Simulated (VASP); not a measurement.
OSZICAR of a VASP run on Ni$_{3}$Al (L1_2):

### OSZICAR
```
       N       E                     dE             d eps       ncg     rms          rms(c)
DAV:   1     0.202165698213E+03    0.20217E+03   -0.14672E+04  4496   0.210E+03
DAV:   2    -0.597217291982E+01   -0.20814E+03   -0.20115E+03  4500   0.372E+02
DAV:   3    -0.167658035725E+02   -0.10794E+02   -0.99355E+01  4856   0.113E+02
DAV:   4    -0.170180164783E+02   -0.25221E+00   -0.24986E+00  5084   0.158E+01
DAV:   5    -0.170263594741E+02   -0.83430E-02   -0.83554E-02  5428   0.266E+00    0.194E+01
DAV:   6    -0.179325325700E+02   -0.90617E+00   -0.72387E+01  5028   0.139E+02    0.202E+01
DAV:   7    -0.129846766719E+02    0.49479E+01   -0.20615E+01  4940   0.746E+01    0.243E+00
DAV:   8    -0.129635368128E+02    0.21140E-01   -0.44944E-01  4800   0.575E+00    0.146E+00
DAV:   9    -0.129389670635E+02    0.24570E-01   -0.48905E-02  5824   0.321E+00    0.460E-01
DAV:  10    -0.129389763465E+02   -0.92830E-05   -0.18199E-03  5532   0.550E-01    0.424E-01
DAV:  11    -0.129397203141E+02   -0.74397E-03   -0.69267E-04  5772   0.411E-01    0.522E-01
DAV:  12    -0.129377296014E+02    0.19907E-02   -0.27700E-03  5640   0.941E-01    0.386E-01
DAV:  13    -0.129363437523E+02    0.13858E-02   -0.11445E-02  5432   0.182E+00    0.128E-01
DAV:  14    -0.129367999168E+02   -0.45616E-03   -0.83158E-04  4648   0.460E-01    0.832E-02
DAV:  15    -0.129367912578E+02    0.86590E-05   -0.31862E-05  6352   0.982E-02    0.546E-02
DAV:  16    -0.129367631165E+02    0.28141E-04   -0.15627E-05  6836   0.836E-02    0.266E-02
DAV:  17    -0.129367684009E+02   -0.52844E-05   -0.85640E-06  5296   0.640E-02    0.122E-02
DAV:  18    -0.129367650607E+02    0.33402E-05   -0.48624E-06  5496   0.418E-02    0.321E-03
DAV:  19    -0.129367642921E+02    0.76865E-06   -0.57112E-07  4312   0.111E-02    0.283E-03
DAV:  20    -0.129367643613E+02   -0.69263E-07   -0.23887E-07  3360   0.969E-03
   1 F= -.12936764E+02 E0= -.12936764E+02  d E =0.000000E+00  mag=     0.0002
```

Which electronic solver shows in the log?

It is blocked Davidson (ALGO = Normal, or the opening steps of other solvers). The INCAR had ALGO = Normal.

How was spin treated?

Collinear spin (ISPIN = 2): the summary line carries one mag value, 0.00 μB in the cell. The run started from 0.2 μB on each Ni and lost these moments. Ni3Al is a weak ferromagnet in experiment, so this non-magnetic solution may not be the lowest state; a run from larger starting moments would test it.

Can the final energy be trusted as converged?

Self-consistency was reached, for the non-magnetic solution. It stopped with EDIFF = 1E-7, NELM = 100 (optB86b-vdW, plane waves, VASP's PBE PAW potentials (set 64)).

The compound is Ni3Al in the L1_2 structure. It was relaxed first.
